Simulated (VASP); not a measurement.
All values below come from r2SCAN meta-GGA, VASP's PBE PAW potentials (set 64) (plane waves; VASP 6.6.1).

VASP input:

**KPOINTS**
```
Automatic
0
G
  8 8 6
0 0 0
```

**POSCAR**
```
HCl
1
    2.9244767003    -2.4732120609     0.0000000000
    2.9244767003     2.4732120609     0.0000000000
    0.0000000000     0.0000000000     5.1574335176
H Cl
2 2
Direct
  0.9389168225   0.0610831775   0.1754003401
  0.0610831775   0.9389168225   0.6754003401
  0.7552770503   0.2447229497   0.9945996599
  0.2447229497   0.7552770503   0.4945996599
```

**INCAR**
```
ALGO=Normal
CSHIFT=0.1
EDIFF=1E-7
ENCUT=400
ISMEAR=0
LASPH=.TRUE.
LCHARG=.FALSE.
LMIXTAU=.TRUE.
LOPTICS=.TRUE.
LPEAD=.TRUE.
LREAL=.FALSE.
LWAVE=.FALSE.
METAGGA=R2SCAN
NBANDS=36
NEDOS=1001
NELM=100
PREC=Accurate
SIGMA=0.01
SYSTEM=HCl
```

POTCAR, in this order: H Cl (PBE.64 set). Program: vasp_std.

Output of the run:

### OUTCAR
```
 ion  position               nearest neighbor table
   1  0.939  0.061  0.175-   3 1.30
   2  0.061  0.939  0.675-   4 1.30
   3  0.755  0.245  0.995-   1 1.30
   4  0.245  0.755  0.495-   2 1.30
  LATTYP: Found a base centered orthorhombic cell.
 ALAT       =     4.9464241218
 B/A-ratio  =     1.1824609570
 C/A-ratio  =     1.0426589776
 Subroutine PRICEL returns:
 Original cell was already a primitive cell.
 Subroutine GETGRP returns: Found  4 space group operations
The static configuration has the point symmetry C_1h.
 The point group associated with its full space group is C_2v.
The dynamic configuration has the point symmetry C_1h.
 Subroutine INISYM returns: Found  4 space group operations
 Subroutine IBZKPT returns following result:
 Found     84 irreducible k-points:

 Following reciprocal coordinates:
            Coordinates               Weight
  0.000000  0.000000  0.000000      1.000000
  0.125000 -0.000000  0.000000      4.000000
  0.250000 -0.000000  0.000000      4.000000
  0.375000 -0.000000  0.000000      4.000000
  0.500000 -0.000000  0.000000      2.000000
  0.125000  0.125000  0.000000      2.000000
  0.250000  0.125000  0.000000      4.000000
  0.375000  0.125000  0.000000      4.000000
  0.500000  0.125000  0.000000      4.000000
 -0.375000  0.125000  0.000000      4.000000
 -0.250000  0.125000  0.000000      4.000000
 -0.125000  0.125000  0.000000      2.000000
  0.250000  0.250000  0.000000      2.000000
  0.375000  0.250000  0.000000      4.000000
  0.500000  0.250000  0.000000      4.000000
 -0.375000  0.250000  0.000000      4.000000
 -0.250000  0.250000  0.000000      2.000000
  0.375000  0.375000  0.000000      2.000000
  0.500000  0.375000  0.000000      4.000000
 -0.375000  0.375000  0.000000      2.000000
  0.500000  0.500000  0.000000      1.000000
  0.000000  0.000000  0.166667      2.000000
  0.125000 -0.000000  0.166667      8.000000
  0.250000 -0.000000  0.166667      8.000000
  0.375000 -0.000000  0.166667      8.000000
  0.500000 -0.000000  0.166667      4.000000
  0.125000  0.125000  0.166667      4.000000
  0.250000  0.125000  0.166667      8.000000
  0.375000  0.125000  0.166667      8.000000
  0.500000  0.125000  0.166667      8.000000
 -0.375000  0.125000  0.166667      8.000000
 -0.250000  0.125000  0.166667      8.000000
 -0.125000  0.125000  0.166667      4.000000
  0.250000  0.250000  0.166667      4.000000
  0.375000  0.250000  0.166667      8.000000
  0.500000  0.250000  0.166667      8.000000
 -0.375000  0.250000  0.166667      8.000000
 -0.250000  0.250000  0.166667      4.000000
  0.375000  0.375000  0.166667      4.000000
  0.500000  0.375000  0.166667      8.000000
 Subroutine IBZKPT_HF returns following result:
   k-points           NKPTS =     84   k-points in BZ     NKDIM =     84   number of bands    NBANDS=     36
   number of dos      NEDOS =   1001   number of ions     NIONS =      4
   total plane-waves  NPLWV =  28224
   dimension x,y,z NGX =    28 NGY =   28 NGZ =   36
   dimension x,y,z NGXF=    56 NGYF=   56 NGZF=   72
   ions per type =               2   2
   PREC   = accura    normal or accurate (medium, high low for compatibility)
   ISTART =      0    job   : 0-new  1-cont  2-samecut
   ICHARG =      2    charge: 1-file 2-atom 10-const
   ISPIN  =      1    spin polarized calculation?
   LNONCOLLINEAR =      F non collinear calculations
   LSORBIT =      F    spin-orbit coupling
   INIWAV =      1    electr: 0-lowe 1-rand  2-diag
...
```

File OSZICAR:
```
       N       E                     dE             d eps       ncg     rms          rms(c)
DAV:   1     0.513189493882E+02    0.51319E+02   -0.47603E+03  6048   0.303E+02
DAV:   2    -0.220412069565E+02   -0.73360E+02   -0.68923E+02  7564   0.925E+01
DAV:   3    -0.253907216604E+02   -0.33495E+01   -0.33141E+01  7428   0.188E+01
DAV:   4    -0.254127405534E+02   -0.22019E-01   -0.22015E-01  7256   0.161E+00
DAV:   5    -0.254129697010E+02   -0.22915E-03   -0.22915E-03  7272   0.157E-01    0.108E+01
DAV:   6    -0.227438398879E+02    0.26691E+01   -0.43216E-01  6452   0.278E+00    0.776E+00
DAV:   7    -0.192267853279E+02    0.35171E+01   -0.56556E-01  6548   0.308E+00    0.191E+00
DAV:   8    -0.212374506835E+02   -0.20107E+01   -0.47823E-01  6072   0.277E+00    0.287E-01
DAV:   9    -0.213501930251E+02   -0.11274E+00   -0.86752E-02  6124   0.136E+00    0.448E-01
DAV:  10    -0.214646661677E+02   -0.11447E+00   -0.50859E-02  6084   0.110E+00    0.493E-01
DAV:  11    -0.212946244823E+02    0.17004E+00   -0.85085E-03  6404   0.407E-01    0.191E-01
DAV:  12    -0.213100093494E+02   -0.15385E-01   -0.10266E-02  6200   0.505E-01    0.134E-01
DAV:  13    -0.213099908185E+02    0.18531E-04   -0.59398E-03  6152   0.390E-01    0.598E-02
DAV:  14    -0.213041407666E+02    0.58501E-02   -0.10269E-03  6572   0.144E-01    0.349E-02
DAV:  15    -0.213140330712E+02   -0.98923E-02   -0.50874E-03  6208   0.322E-01    0.156E-02
DAV:  16    -0.213144138432E+02   -0.38077E-03   -0.12949E-04  6772   0.472E-02    0.941E-03
DAV:  17    -0.213144224153E+02   -0.85721E-05   -0.66195E-06  7256   0.120E-02    0.423E-03
DAV:  18    -0.213144188001E+02    0.36152E-05   -0.11007E-05  6440   0.154E-02    0.188E-03
DAV:  19    -0.213144324034E+02   -0.13603E-04   -0.36778E-06  6452   0.871E-03    0.219E-03
DAV:  20    -0.213144341901E+02   -0.17867E-05   -0.98108E-07  6620   0.442E-03    0.156E-03
DAV:  21    -0.213144342126E+02   -0.22511E-07   -0.28315E-08  6128   0.674E-04
   1 F= -.21314434E+02 E0= -.21314434E+02  d E =-.166359E-15
 imaginary and real dielectric function
```

OUTCAR:
```
------------------------ aborting loop because EDIFF is reached ----------------------------------------
  FORCE on cell =-STRESS in cart. coord.  units (eV):
  Direction    XX          YY          ZZ          XY          YZ          ZX
  --------------------------------------------------------------------------------------
  Total        0.0015359      0.0218671      0.0217692      0.0000000      0.0000000      0.0000000
  in kB        0.0329833      0.4696011      0.4674973      0.0000000      0.0000000      0.0000000
  external PRESSURE =       0.3233605 kB  Pullay stress =       0.0000000 kB
  volume of cell :       74.61
      direct lattice vectors                 reciprocal lattice vectors
     2.924476700 -2.473212061  0.000000000     0.170970759 -0.202166247  0.000000000
     2.924476700  2.473212061  0.000000000     0.170970759  0.202166247  0.000000000
     0.000000000  0.000000000  5.157433518     0.000000000  0.000000000  0.193894889
 POSITION                                       TOTAL-FORCE (eV/Angst)
 -----------------------------------------------------------------------------------
      2.92448     -2.17107      0.90462         0.000000     -0.003281      0.010136
      2.92448      2.17107      3.48333         0.000000      0.003281      0.010136
      2.92448     -1.26271      5.12958         0.000000      0.011868     -0.010136
      2.92448      1.26271      2.55086         0.000000     -0.011868     -0.010136
 -----------------------------------------------------------------------------------
    total drift:                                0.000000     -0.000000     -0.000093
  FREE ENERGIE OF THE ION-ELECTRON SYSTEM (eV)
  ---------------------------------------------------
  free  energy   TOTEN  =       -21.3144342126 eV

  energy  without entropy=      -21.3144342126  energy(sigma->0) =      -21.31443421

 plasma frequency squared (from intraband transitions) (eV^2)
  --------------------------------------------------------------------------------------
       0.000       0.000       0.000
       0.000       0.000       0.000
       0.000       0.000       0.000

 plasma frequency squared (from interband transitions, int dw w eps(2)(w)) (eV^2)
  --------------------------------------------------------------------------------------
     259.838       0.000       0.000       0.000       0.000       0.000
       0.000       0.000     263.880       0.000       0.000       0.000
       0.000       0.000       0.000       0.000     264.203       0.000
```
(Selected blocks of OUTCAR.)

File OUTCAR:
```
 val. band max:       -2.4558360784   @ k =   0.0000   0.0000   0.0000

 cond. band min:       4.0303437718   @ k =   0.0000   0.0000   0.0000


 Fermi energy:        -2.4056322875

 k-point     1 :       0.0000    0.0000    0.0000
  band No.  band energies     occupation
      1     -17.4202      2.00000
      2     -16.5841      2.00000
      3      -7.4589      2.00000
      4      -6.4877      2.00000
      5      -3.0708      2.00000
      6      -2.8796      2.00000
      7      -2.8712      2.00000
      8      -2.4558      2.00000
      9       4.0303      0.00000
     10       5.4588      0.00000
     11       6.0897      0.00000
     12       7.7473      0.00000
     13       9.1465      0.00000
     14      11.6115      0.00000
     15      11.9240      0.00000
     16      12.1961      0.00000
     17      14.3113      0.00000
     18      14.4314      0.00000
     19      14.9025      0.00000
     20      14.9182      0.00000
     21      15.2455      0.00000
     22      16.2951      0.00000
     23      16.7477      0.00000
     24      16.9474      0.00000
     25      18.9233      0.00000
     26      19.4114      0.00000
     27      20.2996      0.00000
     28      20.8636      0.00000
     29      21.9729      0.00000
     30      23.0099      0.00000
     31      26.4183      0.00000
     32      27.7900      0.00000
     33      28.4066      0.00000
     34      28.6399      0.00000
     35      28.9122      0.00000
     36      28.9490      0.00000

 k-point     2 :       0.1250   -0.0000    0.0000
  band No.  band energies     occupation
      1     -17.3841      2.00000
      2     -16.5927      2.00000
      3      -7.4327      2.00000
      4      -6.5055      2.00000
      5      -3.1851      2.00000
      6      -3.0020      2.00000
      7      -2.8949      2.00000
      8      -2.5532      2.00000
      9       4.3448      0.00000
     10       5.5335      0.00000
     11       6.3435      0.00000
     12       7.9754      0.00000
...
```

The structure comes from a measured HCl entry (Cmc2_1) of the Crystallography Open Database, whose conditions weren't checked. It was relaxed first, which changed the volume by -6 %.
